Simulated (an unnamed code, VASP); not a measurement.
# Cross-check of ReCl2 between VASP and the unnamed code

Wanted: the spread between two codes on one cell, functional and k mesh. Of the first pair: The structure shown is the start of the unnamed-code relaxation below; VASP solves that cell, so the two are compared at the walk's first step.

Calculated with the unnamed code; plane waves, with VASP 6.6.1 beside it; LDA.

**1. The starting structure**

The cell holds 3 atoms: 1 Re and 2 Cl. Its edges and angles: a = 3.752 Å, b = 3.752 Å, c = 30.112 Å, α = 90.0°, β = 90.0°, γ = 120.0°. Vacuum lies along c. The height across the vacuum is the one that the program set for its solve, not the one typed.

**2. The unnamed code: relaxation, LDA**

The unnamed code runs on its default PAW (the set named soft_2) files.

The two programs are compared at the cell with which this relaxation starts, whose forces are those of its first step.

input.yaml reads:

```yaml
crystal:
  lattice:
    - [3.752, 0.0, 0.0]
    - [-1.876, 3.249327315, 0.0]
    - [0.0, 0.0, 19.1558825496]
  atoms:
    - { symbol: Re, position: [0.0, 0.0, 0.5] }
    - { symbol: Cl, position: [0.3333333333, 0.6666666667, 0.5823737184] }
    - { symbol: Cl, position: [0.6666666667, 0.3333333333, 0.4176262816] }
  periodic: [true, true, false]
kpoints:
  mp_grid: { grid: [6, 6, 1] }
hamiltonian:
  xc: lda
scf:
  occupations: { method: fermi_dirac, width: 0.02 }
relax:
  f_tol: 0.01
  max_steps: 80
  cell: {}
```

The run is started by

```bash
> dft run input.yaml --threads 8 --pin off --max-ram 14745MiB --backend cpu --events-out ev --progress --plain --runs-dir out
```

Numbers of over 12 decimals in the logs are rounded to 6 here.

The log of the run:

```text
Warning: crystal.periodic: the lattice vector that does not repeat stood 0.000° off the slab's normal, 19.156 Å along it as the deck builds it. The run solves the slab on a vector along the normal, 30.112 Å long, with every atom where it was (on the deck's vector they left 16.00 Å outside them, and the widest stretch free of ions among them is 1.58 Å). A fractional position that the run reports is one of the run's ce [...]
crystal.periodic: the lattice vector that does not repeat stood 0.000° off the slab's normal, 19.156 Å along it as the deck builds it. The run solves the slab on a vector along the normal, 30.112 Å long, with every atom where it was (on the deck's vector they left 16.00 Å outside them, and the widest stretch free of ions among them is 1.58 Å). A fractional position that the run reports is one of the run's cell, which [...]
Engine: dft, aarch64-unknown-linux-gnu
Pseudopotentials: kind: paw
Pseudopotential: Re, paw, valence charge 15, recommended cutoff 420 eV (normal), Re.paw
Pseudopotential: Cl, paw, valence charge 7, recommended cutoff 420 eV (normal), Cl.paw
Functional definition: SPW92
  exchange = slater_x
  correlation = pw_c
Crystal: 3 atoms, lattice volume = 367.107 Å³
Basis set: ecut = 420 eV, 7193 PW (Γ)
Bands: 19, of which v1, the nominal top of the filled ones, is band 15 counted from 1 (14 counted from 0)
Symmetry: 12 space group operations
Space group: P-3m1 (ITA 164), of the structure as read, at distance tolerance 7.2e-5 Å
k-points: 7 of 36
Non-local potential: Re, projectors of the file, l = 0: 3, l = 1: 2, l = 2: 2, l = 3: 1
Non-local potential: Cl, projectors of the file, l = 0: 2, l = 1: 2, l = 2: 2
PAW form: soft (Blöchl's): semilocal exchange-correlation on the pseudo side does not see the compensation charge
PAW frozen core: Re, regenerated for the run's functional, and the local potential with it (the file was generated under x = pbe(κ = 0.804, μ = 0.219515), c = pbe(β = 0.066725))
PAW frozen core: Cl, regenerated for the run's functional, and the local potential with it (the file was generated under x = pbe(κ = 0.804, μ = 0.219515), c = pbe(β = 0.066725))
PAW one-centre angular grid: Re, 590 points (default); XC on 64 Gauss nodes
PAW one-centre angular grid: Cl, 110 points (default); XC on 64 Gauss nodes
Initial density: superposition of atomic densities (neutral atoms: chi_scale 0, normalization atom), corrected by the library's trained network
Initial wavefunctions: pseudopotential atomic-orbital guess
Functional: x = slater, c = lda
SCF iter   1: F=—  HF=-12693.174180 eV  |F-HF|=—  |Δ(HF+E_count)|=         —  Δρ=3.47e-3  dr2=7.44e-2  ethr=1.77e-3  ⟨swp⟩=14.3  Hψ=1139  notcnv=0
preconditioner: auto → LDOS  [insulator: Δε(μ)=0.065 eV  Ē_g=8.281 eV  σ=0.020 eV  W_gap=0.66  n_scr=16 (ndim 8)  ℏωp=8.9 eV  f_vac=0.777  D(μ)=4.01/eV (n_scr^D=12)  ε∞_Penn≈2.2  β→1.0]
[...]
SCF iter   2: F=—  HF=-12694.927101 eV  |F-HF|=—  |Δ(HF+E_count)|=   3.01e-5  Δρ=4.06e-4  dr2=4.31e-4  ethr=7.22e-7  ⟨swp⟩=2.0  Hψ=247  notcnv=0
SCF iter   3: F=—  HF=-12694.927027 eV  |F-HF|=—  |Δ(HF+E_count)|=   7.46e-5  Δρ=5.69e-5  dr2=7.47e-6  ethr=7.22e-7  ⟨swp⟩=3.1  Hψ=296  notcnv=0
SCF iter   4: F=—  HF=-12694.927146 eV  |F-HF|=—  |Δ(HF+E_count)|=   1.20e-4  Δρ=1.73e-5  dr2=1.44e-6  ethr=2.58e-8  ⟨swp⟩=2.1  Hψ=223  notcnv=0
SCF iter   5: F=—  HF=-12694.927148 eV  |F-HF|=—  |Δ(HF+E_count)|=   1.26e-6  Δρ=9.69e-6  dr2=5.71e-7  ethr=4.96e-9  ⟨swp⟩=2.4  Hψ=197  notcnv=0
SCF iter   6: F=-12694.927148 eV  HF=-12694.927148 eV  |F-HF|=5.64e-9  |Δ(HF+E_count)|=   2.41e-7  Δρ=3.37e-6  dr2=6.38e-8  ethr=6.46e-10  ⟨swp⟩=4.9  Hψ=681  notcnv=0
SCF 6 converged in 6 iterations: F = -12694.927148 eV  dr2 = 6.38e-8
relax step   6: F+E_penalty+E_count = -12694.92714791 eV  Δ(F+E_penalty+E_count) = -4.185e-4 eV  max|allowed force component| = 1.503e-2 eV/Å  Δτ_max = 0.0062 Å  P = +0.054 N/m  Ω = 335.704 Å³  energy of the carried Pulay correction = +7.101e-4 eV  fix = [c, alpha, beta]  reactions: c +0.000 N/m  (6 SCF iters, dr2 threshold 1.87e-7 eV, accepted)
[...]
relax step   7: F+E_penalty+E_count = -12694.92731228 eV  Δ(F+E_penalty+E_count) = -1.644e-4 eV  max|allowed force component| = 1.225e-2 eV/Å  Δτ_max = 0.0082 Å  P = +0.072 N/m  Ω = 336.801 Å³  energy of the carried Pulay correction = +6.842e-4 eV  fix = [c, alpha, beta]  reactions: c +0.000 N/m  (8 SCF iters, dr2 threshold 1.41e-8 eV, accepted)
[...]
relax step   8: F+E_penalty+E_count = -12694.92732865 eV  Δ(F+E_penalty+E_count) = -1.637e-5 eV  max|allowed force component| = 2.725e-4 eV/Å  Δτ_max = 0.0005 Å  P = -0.002 N/m  Ω = 337.020 Å³  energy of the carried Pulay correction = +6.790e-4 eV  fix = [c, alpha, beta]  reactions: c -0.000 N/m  (6 SCF iters, dr2 threshold 9.39e-9 eV, accepted)
[...]
relax step   9: F+E_penalty+E_count = -12694.92654703 eV  Δ(F+E_penalty+E_count) = +7.816e-4 eV  max|allowed force component| = 1.043e-4 eV/Å  Δτ_max = 0.0000 Å  P = -0.001 N/m  Ω = 337.020 Å³  fix = [c, alpha, beta]  reactions: c -0.000 N/m  stress off target by 9.84e-4 N/m on what of the cell is left free  SCF on the basis re-selected at this cell (its energy is not comparable with the rows above)  (8 SCF iters)
basis re-selected at this cell: Δ(F+E_penalty+E_count) = +7.816e-4 eV, ΔP = +0.001 N/m vs the last step (what re-selecting the basis moved, of the pressure what is left beyond the Pulay correction that the steps carried, after the strain that the cell walked since its last selection, with what the two solves' SCF thresholds leave and, on support functions, any second-order correction that the steps lacked; it is no measure of the basis error at this ecutwfc). The dense FFT grid was sized anew with the basis: this SCF ran on 25×25×216 points, the steps before it on 27×27×216, so part of this shift can come from that change (see relax.cell in the input reference). [rest of the remark cut]
SCF converged after 8 iterations
Free energy (F): -12694.926547 eV
Harris-Foulkes:  -12694.926547 eV  (|F-HF|=7.28e-12)
Internal energy: -12694.917213 eV  (E = F + TS)
E sigma→0 (E₀):  -12694.921880 eV
Entropy (-TS):   -0.009334 eV (-3.111 meV/atom)
Fermi energy:    -4.220161 eV
--- Per-component energies (eV) ---
  E_band       = -684.793508
  E_kinetic    = 868.835257
  E_local      = -45414.061208  (includes V_loc(G=0)·N_el)
  E_nonlocal   = 119.035235
  E_hartree    = 22216.747795
  E_xc         = -611.358031
  E_vxc        = -546.099246  (∫ρ·V_xc dr)
  E_paw        = -9653.764220  (= ΣΔE_a)
  E_vpaw       = -145.999324  (= ΣTr[D̂ρ^β])
  E_aug_tail   = 0.000115  (compensation charges beyond the density's cutoff)
  E_ewald      = 19778.947784
  E_core_change = 0.700060  (= ΣΔE_core)
  E_smearing   = -0.009334  (= −TS)
  E_closure    = 0.000000  (closes the sum)
  Σ components = -12694.926547   (vs F -12694.926547, Δ=0.00e0)
--- Forces (eV/Å), atoms counted from 1 ---
  atom   1  Re     0.00000000     0.00000000     0.00000000
  atom   2  Cl    -0.00000000    -0.00000000    -0.00010425
  atom   3  Cl     0.00000000     0.00000000     0.00010425
  max |Σ_I F_I| component: 5.78e-19 eV/Å
--- 2D stress c σ (N/m, compression-positive) ---
       -0.000984       0.000000      -0.000000
        0.000000      -0.000984      -0.000000
       -0.000000      -0.000000      -0.000000
  P = ½ c Tr σ = -0.0010 N/m
--- Relaxed structure (8 steps of the walk, 8 accepted, 1 SCFs on fresh bases) ---
  F+E_penalty+E_count = -12694.92654703 eV   max|allowed force component| = 1.043e-4 eV/Å   (the final SCF, on the basis selected at the relaxed cell)
  cell:  # Å, volume = 337.0199 Å³
    - [3.594962, 0.0, 0]
    - [-1.797481, 3.113329, 0]
    - [0, 0, 30.111765]
  atoms:
    - { symbol: Re, position: [0, 0, 0.318080] }
    - { symbol: Cl, position: [0.333333, 0.666667, 0.356362] }
    - { symbol: Cl, position: [0.666667, 0.333333, 0.279798] }
```

Elapsed: 5.3 s, on 8 threads of Arm Neoverse V2, shared host; peak memory 0.59 GiB.

**3. VASP: single point, LDA, start cell, pair 1**

The same cell, functional (in two slightly different forms), mesh and smearing now go to VASP, with its own data sets.

Lines of VASP's logs that name or quote its potential files are left out.

INCAR reads:

```
SYSTEM = ReCl2
PREC = Accurate
ENCUT = 520
EDIFF = 1E-06
NELM = 120
ISMEAR = -1
SIGMA = 0.02
LREAL = .FALSE.
ALGO = Normal
GGA = CA
NBANDS = 16
LASPH = .TRUE.
LORBIT = 11
LWAVE = .FALSE.
LCHARG = .FALSE.
ISIF = 2
LDIPOL = .TRUE.
IDIPOL = 3
DIPOL = 0.5 0.5 0.318
LVHAR = .TRUE.
GGA_COMPAT = .FALSE.
NELMDL = -8
```

POSCAR reads:

```
ReCl2
1.0
    3.7520000000      0.0000000000      0.0000000000
   -1.8760000000      3.2493270000      0.0000000000
    0.0000000000      0.0000000000     30.1117650000
Re Cl
1 2
Direct
    0.0000000000      0.0000000000      0.3180796941
    0.3333333333      0.6666666667      0.3704825340
    0.6666666667      0.3333333333      0.2656768874
```

KPOINTS reads:

```
Automatic mesh
0
Gamma
6 6 1
0 0 0
```

PAW data sets: Re and Cl (LDA family, release 64).

The run is started by

```bash
> mpirun -np 1 vasp_std
```

The log of the run:

```text
[banner, memory and clock lines left out]
running    1 mpi-ranks, on    1 nodes
 distrk:  each k-point on    1 cores,    1 groups
 distr:  one band on    1 cores,    1 groups

 POSCAR found type information on POSCAR ReCl
 POSCAR found :  2 types and       3 ions
 LDA part: xc-table for (Slater(with rela. corr.)+CA(PZ))
 , standard interpolation
 POSCAR, INCAR and KPOINTS ok, starting setup
 FFT: planning ... GRIDC
 FFT: planning ... GRID_SOFT
 FFT: planning ... GRID
 WAVECAR not read
 entering main loop
       N       E                     dE             d eps       ncg     rms          rms(c)
DAV:   1     0.199298772129E+03    0.19930E+03   -0.60412E+03   224   0.887E+02
DAV:   2     0.200014406816E+02   -0.17930E+03   -0.17333E+03   440   0.306E+02
DAV:   3    -0.134983282018E+02   -0.33500E+02   -0.32871E+02   320   0.974E+01
DAV:   4    -0.163236096056E+02   -0.28253E+01   -0.28182E+01   336   0.559E+01
DAV:   5    -0.163631070558E+02   -0.39497E-01   -0.39483E-01   320   0.413E+00
DAV:   6    -0.163652666246E+02   -0.21596E-02   -0.21595E-02   392   0.216E+00
DAV:   7    -0.163652839990E+02   -0.17374E-04   -0.17374E-04   320   0.847E-02
DAV:   8    -0.163652846073E+02   -0.60825E-06   -0.60805E-06   296   0.261E-02    0.131E+01
DAV:   9    -0.158164483033E+02    0.54884E+00   -0.18335E+00   392   0.155E+01    0.543E+00
DAV:  10    -0.157768396746E+02    0.39609E-01   -0.19791E-01   304   0.432E+00    0.226E+00
DAV:  11    -0.157643493555E+02    0.12490E-01   -0.39737E-02   352   0.266E+00    0.408E-01
DAV:  12    -0.157638993993E+02    0.44996E-03   -0.50490E-03   376   0.480E-01    0.182E-01
DAV:  13    -0.157636342431E+02    0.26516E-03   -0.87608E-04   368   0.346E-01    0.414E-02
DAV:  14    -0.157637013375E+02   -0.67094E-04   -0.42716E-05   336   0.440E-02    0.216E-02
DAV:  15    -0.157637609822E+02   -0.59645E-04   -0.13387E-05   296   0.217E-02    0.138E-02
DAV:  16    -0.157638710954E+02   -0.11011E-03   -0.31294E-05   280   0.287E-02    0.431E-03
DAV:  17    -0.157639572839E+02   -0.86189E-04   -0.78095E-06   320   0.163E-02    0.562E-03
DAV:  18    -0.157640014259E+02   -0.44142E-04   -0.23286E-06   272   0.632E-03    0.294E-03
DAV:  19    -0.157640291663E+02   -0.27740E-04   -0.14410E-06   288   0.608E-03    0.862E-04
DAV:  20    -0.157640496292E+02   -0.20463E-04   -0.89003E-07   224   0.827E-03    0.155E-03
DAV:  21    -0.157640546738E+02   -0.50447E-05   -0.19991E-07   248   0.489E-03    0.961E-04
DAV:  22    -0.157640585177E+02   -0.38439E-05   -0.12238E-07   216   0.503E-03    0.546E-04
DAV:  23    -0.157640607532E+02   -0.22355E-05   -0.10947E-07   224   0.316E-03    0.590E-04
DAV:  24    -0.157640614233E+02   -0.67010E-06   -0.40194E-08   256   0.313E-03
   1 F= -.15764061E+02 E0= -.15761963E+02  d E =-.419782E-02
```

Hardware: 1 MPI rank of Intel Xeon 6985P-C at 2.30GHz (Granite Rapids), shared host.

[end of part 1 of 2]

[Lines on the potential files, build, host, timing and source positions are cut from VASP's logs without a mark.]

[Logs are printed without paths, hosts, clocks, repeated set-up lines and the standing remarks that a program may print on its own settings, such as how far it seeks lower states.]

[Hosts, paths, dates, database ids (printed as entryN), source tags and the programs' standing remarks are cut or masked in the printed files.]

[VASP runs that did not converge can be left out without a line of their own.]
